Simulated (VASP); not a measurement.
Relaxed, unreconstructed slabs of CaO (rock salt). Calculation: PBE GGA, VASP's PBE PAW potentials (set 64) (plane waves; VASP).

Slab and bulk use different k-meshes, so the surface energy is good to a few per cent at best.

Order the faces (110) [20 atoms], (100) [12 atoms] by surface energy, lowest first.

(100) [12 atoms] (0.64 J/m²), (110) [20 atoms] (1.46 J/m²)

Runs of the series that failed, ran out of time, didn't relax or are held back are left out, and each face is given by its thickest slab.

The cell is a thin slab with vacuum, built from CaO (rock salt).
